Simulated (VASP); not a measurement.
Method: PBE GGA, VASP's PBE PAW potentials (set 64) (plane waves; VASP).

A VASP calculation is set up with these files.

File KPOINTS:
```
Automatic mesh
0
Gamma
5 5 1
0 0 0
```

**INCAR**
```
SYSTEM = Pd16H
PREC = Normal
ENCUT = 400
EDIFF = 1E-6
NELM = 100
ALGO = Normal
LREAL = .FALSE.
LASPH = .TRUE.
ISMEAR = 1
SIGMA = 0.1
GGA = PE
LMAXMIX = 4
LWAVE = .FALSE.
LCHARG = .FALSE.
NELMIN = 4
LDIPOL = .TRUE.
IDIPOL = 3
DIPOL = 0.5 0.5 0.5
LVHAR = .TRUE.
LORBIT = 11
```

### POSCAR
```
Pd16H
1.0
  5.5764177466   0.0000000000   0.0000000000
  0.0000000000   5.5764177466   0.0000000000
  0.0000000000   0.0000000000  20.1058707861
Pd H
16 1
direct
  0.2487373672   0.2487373672   0.3550170626
  0.7512626328   0.2487373672   0.3550170626
  0.2487373672   0.7512626328   0.3550170626
  0.7512626328   0.7512626328   0.3550170626
  1.0000000000   0.0000000000   0.4527734901
  0.5000000000   0.0000000000   0.4518801099
  1.0000000000   0.5000000000   0.4518801099
  0.5000000000   0.5000000000   0.4497544695
  0.2507676094   0.2507676094   0.5489334404
  0.7492323906   0.2507676094   0.5489334404
  0.2507676094   0.7492323906   0.5489334404
  0.7492323906   0.7492323906   0.5489334404
  1.0000000000   0.0000000000   0.6475192494
  0.5000000000   0.0000000000   0.6462783706
  1.0000000000   0.5000000000   0.6462783706
  0.5000000000   0.5000000000   0.6460933690
  1.0000000000   0.0000000000   0.7245364490
```

POTCAR, in this order: Pd H (PBE.64 set). Program: vasp_std. Read from the step before: WAVECAR.

The resulting files:

OUTCAR:
```
 ion  position               nearest neighbor table
   1  0.249  0.249  0.355-   8 2.75   7 2.77   6 2.77   3 2.77   2 2.77   5 2.78   2 2.80   3 2.80
  LATTYP: Found a simple tetragonal cell.
 ALAT       =     5.5764177466
 C/A-ratio  =     3.6055173231
 Subroutine PRICEL returns:
 Original cell was already a primitive cell.
 Subroutine GETGRP returns: Found  8 space group operations
The static configuration has the point symmetry C_4v.
The dynamic configuration has the point symmetry C_4v.
 Subroutine INISYM returns: Found  8 space group operations
 Subroutine IBZKPT returns following result:
 Found      6 irreducible k-points:

 Following reciprocal coordinates:
            Coordinates               Weight
  0.000000  0.000000  0.000000      1.000000
  0.200000  0.000000  0.000000      4.000000
  0.400000  0.000000  0.000000      4.000000
  0.200000  0.200000  0.000000      4.000000
  0.400000  0.200000  0.000000      8.000000
  0.400000  0.400000  0.000000      4.000000
   k-points           NKPTS =      6   k-points in BZ     NKDIM =      6   number of bands    NBANDS=     96
   number of dos      NEDOS =    301   number of ions     NIONS =     17
   total plane-waves  NPLWV =  76832
   dimension x,y,z NGX =    28 NGY =   28 NGZ =   98
   dimension x,y,z NGXF=    56 NGYF=   56 NGZF=  196
   ions per type =              16   1
   PREC   = normal    normal or accurate (medium, high low for compatibility)
   ISTART =      1    job   : 0-new  1-cont  2-samecut
   ICHARG =      0    charge: 1-file 2-atom 10-const
   ISPIN  =      1    spin polarized calculation?
   LNONCOLLINEAR =      F non collinear calculations
   LSORBIT =      F    spin-orbit coupling
   INIWAV =      1    electr: 0-lowe 1-rand  2-diag
   ENCUT  =  400.0 eV  29.40 Ry    5.42 a.u.   9.09  9.09 32.79*2*pi/ulx,y,z
   NELM   =    100;   NELMIN=  4; NELMDL=  0     # of ELM steps
   EDIFF  = 0.1E-05   stopping-criterion for ELM
   LREAL  =      F    real-space projection
   NLSPLINE    = F    spline interpolate recip. space projectors
...
```

**OSZICAR**
```
       N       E                     dE             d eps       ncg     rms          rms(c)
DAV:   1    -0.809438515107E+02   -0.80944E+02   -0.18070E-02  1616   0.765E-01    0.102E+00
DAV:   2    -0.827369493779E+02   -0.17931E+01   -0.28285E+00  1624   0.117E+01    0.125E+01
DAV:   3    -0.809343339973E+02    0.18026E+01   -0.16150E+00  1664   0.981E+00    0.110E+00
DAV:   4    -0.809339562087E+02    0.37779E-03   -0.46125E-02  1208   0.104E+00    0.244E-01
DAV:   5    -0.809342788538E+02   -0.32265E-03   -0.38040E-03  1264   0.346E-01    0.124E-01
DAV:   6    -0.809342933815E+02   -0.14528E-04   -0.84089E-04  1256   0.218E-01    0.827E-02
DAV:   7    -0.809342841700E+02    0.92115E-05   -0.22117E-04  1280   0.123E-01    0.507E-02
DAV:   8    -0.809342675150E+02    0.16655E-04   -0.54079E-05  1256   0.643E-02    0.313E-02
DAV:   9    -0.809342677356E+02   -0.22061E-06   -0.26194E-05  1256   0.359E-02    0.264E-02
DAV:  10    -0.809342674785E+02    0.25704E-06   -0.24815E-05  1208   0.270E-02    0.180E-02
DAV:  11    -0.809342659412E+02    0.15374E-05   -0.93750E-06  1104   0.192E-02    0.690E-03
DAV:  12    -0.809342669646E+02   -0.10234E-05   -0.75598E-07   704   0.495E-03    0.515E-03
DAV:  13    -0.809342674298E+02   -0.46524E-06   -0.10934E-06   688   0.631E-03
   1 F= -.80934267E+02 E0= -.80921737E+02  d E =-.375920E-01
```

**OUTCAR**
```
------------------------ aborting loop because EDIFF is reached ----------------------------------------
  FORCE on cell =-STRESS in cart. coord.  units (eV):
  Direction    XX          YY          ZZ          XY          YZ          ZX
  --------------------------------------------------------------------------------------
  Total       -8.8946139     -8.8946139     -0.8865188      0.0000000      0.0000000     -0.0000000
  in kB      -22.7931419    -22.7931419     -2.2717736      0.0000000      0.0000000     -0.0000000
  external PRESSURE =     -15.9526858 kB  Pullay stress =       0.0000000 kB
  volume of cell :      625.22
      direct lattice vectors                 reciprocal lattice vectors
     5.576417747  0.000000000  0.000000000     0.179326594  0.000000000  0.000000000
     0.000000000  5.576417747  0.000000000     0.000000000  0.179326594  0.000000000
     0.000000000  0.000000000 20.105870786     0.000000000  0.000000000  0.049736717
 POSITION                                       TOTAL-FORCE (eV/Angst)
 -----------------------------------------------------------------------------------
      1.38706      1.38706      7.13793         0.009159      0.009159     -0.002834
      4.18935      1.38706      7.13793        -0.009159      0.009159     -0.002834
      1.38706      4.18935      7.13793         0.009159     -0.009159     -0.002834
      4.18935      4.18935      7.13793        -0.009159     -0.009159     -0.002834
      0.00000      0.00000      9.10341         0.000000      0.000000     -0.026395
      2.78821      0.00000      9.08544         0.000000      0.000000      0.005569
      0.00000      2.78821      9.08544         0.000000      0.000000      0.005569
      2.78821      2.78821      9.04271         0.000000      0.000000     -0.001798
      1.39838      1.39838     11.03678         0.009295      0.009295      0.012898
      4.17803      1.39838     11.03678        -0.009295      0.009295      0.012898
      1.39838      4.17803     11.03678         0.009295     -0.009295      0.012898
      4.17803      4.17803     11.03678        -0.009295     -0.009295      0.012898
      0.00000      0.00000     13.01894         0.000000      0.000000     -0.007810
      2.78821      0.00000     12.99399         0.000000      0.000000      0.003403
      0.00000      2.78821     12.99399        -0.000000      0.000000      0.003403
      2.78821      2.78821     12.99027         0.000000      0.000000      0.000881
      0.00000      0.00000     14.56744         0.000000      0.000000     -0.023081
 -----------------------------------------------------------------------------------
    total drift:                                0.000000      0.000000     -0.015406
  FREE ENERGIE OF THE ION-ELECTRON SYSTEM (eV)
  ---------------------------------------------------
  free  energy   TOTEN  =       -80.9342674298 eV

  energy  without entropy=      -80.8966754263  energy(sigma->0) =      -80.92173676

 total charge

# of ion       s       p       d       tot
------------------------------------------
    1        0.431   0.285   8.520   9.236
    2        0.431   0.285   8.520   9.236
    3        0.431   0.285   8.520   9.236
    4        0.431   0.285   8.520   9.236
    5        0.469   0.448   8.452   9.369
    6        0.470   0.446   8.449   9.365
    7        0.470   0.446   8.449   9.365
    8        0.466   0.443   8.460   9.369
    9        0.469   0.440   8.459   9.368
   10        0.469   0.440   8.459   9.368
   11        0.469   0.440   8.459   9.368
   12        0.469   0.440   8.459   9.368
   13        0.537   0.432   8.477   9.447
   14        0.419   0.285   8.509   9.213
   15        0.419   0.285   8.509   9.213
   16        0.429   0.279   8.526   9.234
   17        0.496   0.020   0.000   0.516
--------------------------------------------------
tot          7.776   5.985 135.747 149.508
```
(Selected blocks of OUTCAR.)

The cell is a thin slab with vacuum, built from Pd (fcc): (100) face, H adsorbed.
